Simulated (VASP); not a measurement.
Method: PBEsol GGA, VASP's PBE PAW potentials (set 64) (plane waves; VASP 6.6.1).

A VASP calculation is set up with these files.

**POSCAR**
```
SrHfO3
1
    4.0964791643     0.0000000000     0.0000000000
    0.0000000000     4.0964791643     0.0000000000
    0.0000000000     0.0000000000     3.9326199977
Sr Hf O
1 1 3
Direct
  0.5000000000   0.5000000000   0.5000000000
  0.0000000000   0.0000000000   0.0000000000
  0.0000000000   0.5000000000   0.0000000000
  0.5000000000   0.0000000000   0.0000000000
  0.0000000000   0.0000000000   0.5000000000
```

**KPOINTS**
```
Automatic
0
gamma
 6 6 6
0 0 0
```

INCAR:
```
# general
SYSTEM  = SrHfO3
PREC    = Accurate
ENCUT   = 600   # plane-wave cut-off (eV)
LREAL   = .FALSE.
LASPH   = .TRUE.   # aspherical one-centre terms

# electronic loop
EDIFF   = 1E-7
NELM    = 100
ALGO    = Normal   # blocked Davidson
LMAXMIX = 6   # l cut-off of mixed one-centre charges

# smearing
ISMEAR  = 0
SIGMA   = 0.05   # width (eV)

# functional
GGA     = PS   # PBEsol

# ions
ISIF    = 2   # forces and stress, cell fixed

# output
LWAVE   = .FALSE.
LCHARG  = .FALSE.
```

POTCAR, in this order: Sr_sv Hf_pv O (PBE.64 set). Program: vasp_std.

Output

**OSZICAR**
```
       N       E                     dE             d eps       ncg     rms          rms(c)
DAV:   1     0.248533546466E+03    0.24853E+03   -0.23204E+04  1840   0.181E+03
DAV:   2    -0.378433000429E+02   -0.28638E+03   -0.27891E+03  2392   0.392E+02
DAV:   3    -0.507988198828E+02   -0.12956E+02   -0.12934E+02  2732   0.807E+01
DAV:   4    -0.510711329513E+02   -0.27231E+00   -0.27220E+00  2849   0.880E+00
DAV:   5    -0.510743633998E+02   -0.32304E-02   -0.32303E-02  2455   0.788E-01    0.773E+01
DAV:   6    -0.451042967609E+02    0.59701E+01   -0.35325E+01  2246   0.345E+01    0.636E+01
DAV:   7    -0.450043905745E+02    0.99906E-01   -0.21396E+00  2417   0.974E+00    0.315E+01
DAV:   8    -0.449870735569E+02    0.17317E-01   -0.15484E-01  2783   0.333E+00    0.358E+00
DAV:   9    -0.449814785812E+02    0.55950E-02   -0.63025E-02  2399   0.155E+00    0.169E+00
DAV:  10    -0.449807397501E+02    0.73883E-03   -0.61771E-03  2411   0.545E-01    0.204E-01
DAV:  11    -0.449807605531E+02   -0.20803E-04   -0.40577E-04  2404   0.147E-01    0.855E-02
DAV:  12    -0.449807703040E+02   -0.97509E-05   -0.15446E-04  2881   0.835E-02    0.488E-02
DAV:  13    -0.449807654191E+02    0.48849E-05   -0.26981E-05  2434   0.357E-02    0.150E-02
DAV:  14    -0.449807651991E+02    0.22007E-06   -0.50942E-06  2516   0.167E-02    0.112E-02
DAV:  15    -0.449807650297E+02    0.16941E-06   -0.60877E-07  2310   0.560E-03    0.874E-03
DAV:  16    -0.449807649044E+02    0.12523E-06   -0.10448E-07  1706   0.233E-03    0.249E-03
DAV:  17    -0.449807649108E+02   -0.64001E-08   -0.21733E-08  1452   0.120E-03
   1 F= -.44980765E+02 E0= -.44980765E+02  d E =-.777502E-18
```

OUTCAR:
```
------------------------ aborting loop because EDIFF is reached ----------------------------------------
  FORCE on cell =-STRESS in cart. coord.  units (eV):
  Direction    XX          YY          ZZ          XY          YZ          ZX
  --------------------------------------------------------------------------------------
  Total        1.2627768      1.2627768      7.6140199      0.0000000     -0.0000000      0.0000000
  in kB       30.6572841     30.6572841    184.8507037      0.0000000     -0.0000000      0.0000000
  external PRESSURE =      82.0550906 kB  Pullay stress =       0.0000000 kB
  volume of cell :       65.99
      direct lattice vectors                 reciprocal lattice vectors
     4.096479164  0.000000000  0.000000000     0.244112068  0.000000000  0.000000000
     0.000000000  4.096479164  0.000000000     0.000000000  0.244112068  0.000000000
     0.000000000  0.000000000  3.932619998     0.000000000  0.000000000  0.254283404
  FREE ENERGIE OF THE ION-ELECTRON SYSTEM (eV)
  ---------------------------------------------------
  free  energy   TOTEN  =       -44.9807649108 eV

  energy  without entropy=      -44.9807649108  energy(sigma->0) =      -44.98076491
```
(Selected blocks of OUTCAR.)

The structure comes from a computed database's SrHfO3 entry (Pm-3m); how it stands against other phases isn't given here. This cell was strained or had an atom moved on purpose.
